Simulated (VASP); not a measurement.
Here is the system:

```
MnSb
1.0
    2.06047    -3.61002     0.00000
    2.06047     3.61002     0.00000
    0.00000     0.00000     5.90046
Mn Sb
2 2
Direct
  0.00000   0.00000   0.50000
  0.00000   0.00000   0.00000
  0.33333   0.66667   0.25000
  0.67695   0.34362   0.75000
```
Starting moments (μB, in the order of the record's atoms Mn Mn Sb Sb): 3.6 3.6 0.0 0.0.

These are PBE GGA with D3 dispersion (Becke-Johnson damping), VASP's PBE PAW potentials (set 64) (plane waves; VASP) values and carry that method's errors. Settings: 400 eV cut-off, 8×8×5 Γ-centred mesh, first-order Methfessel-Paxton smearing of 0.10 eV, potentials Mn_pv Sb.

The moments were started parallel, and other spin orders were not tried in this run.

Q: Give the force on each atom (eV/Å).

A: 
| atom | Fx | Fy | Fz |
|---|---|---|---|
| Mn1 | 0.108 | 0.005 | -0.006 |
| Mn2 | 0.108 | 0.005 | 0.006 |
| Sb3 | 0.006 | 0.043 | 0.000 |
| Sb4 | -0.221 | -0.052 | 0.000 |

Q: Give the stress tensor in GPa (positive for a compressed cell).

A: 
```
-5.47   0.29   0.00
 0.29  -6.28   0.00
 0.00   0.00  -7.92
```
The pressure is its mean diagonal, -6.56 GPa.

The compound is MnSb in the NiAs type structure. The cell was not relaxed at this level, atoms are displaced from their ideal sites. The run is one of a series of settings (IVDW = 12 against the base run), some of them coarse on purpose.
